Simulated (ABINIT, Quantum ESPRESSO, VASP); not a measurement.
CsH (Pm-3m, 2 atoms in the cell) computed with different codes at matched settings

Self-consistent single point.

```yaml
crystal:
  lattice:
    - [3.81459, 0.00000, 0.00000]
    - [0.00000, 3.81459, 0.00000]
    - [0.00000, 0.00000, 3.81459]
  atoms:
    - { symbol: Cs, position: [0.00000, 0.00000, 0.00000] }
    - { symbol: H, position: [0.50000, 0.50000, 0.50000] }
```

Shared settings, as Quantum ESPRESSO writes them: occupations = fixed; noncolin = true; lspinorb = true; K_POINTS = automatic 7 7 7 0 0 0. Potentials and cutoffs stand in the table.

| code | model | pressure (GPa) | gap on the mesh (eV) | cutoff |
|---|---|---|---|---|
| VASP | LDA (PZ), spin-orbit coupling, VASP's LDA PAW potentials (set 64) | -2.25 | 2.732 | 300 eV |
| ABINIT | LDA (PW92), spin-orbit coupling, PAW (JTH v2.0 LDA PAW) | -1.82 | 2.734 | 816 eV |
| Quantum ESPRESSO | LDA (PZ), spin-orbit coupling, PseudoDojo fully relativistic norm-conserving (PBE) pseudopotentials | -1.98 | 2.774 | 75 Ry |

Gaps are read on the mesh.

The spread over the programs that give each value: pressure within 0.43 GPa; gap on the mesh within 0.042 eV.

The same LDA comes in different parametrisations, which differ slightly.

VASP's run is marked for a possible Pulay error in its stress at this cutoff; no cutoff test was made.

VASP ran the fixed occupations as a Gaussian smearing of 0.01 eV.

The starting cell comes from a database of computed structures (which also holds hypothetical and non-ambient phases and stackings), without a prior relaxation at this level. Its lattice was rescaled by a random factor within 2.5 % of one.

Left out of this page: unnamed code, Elk and FLEUR (not drawn, or without a comparable value).
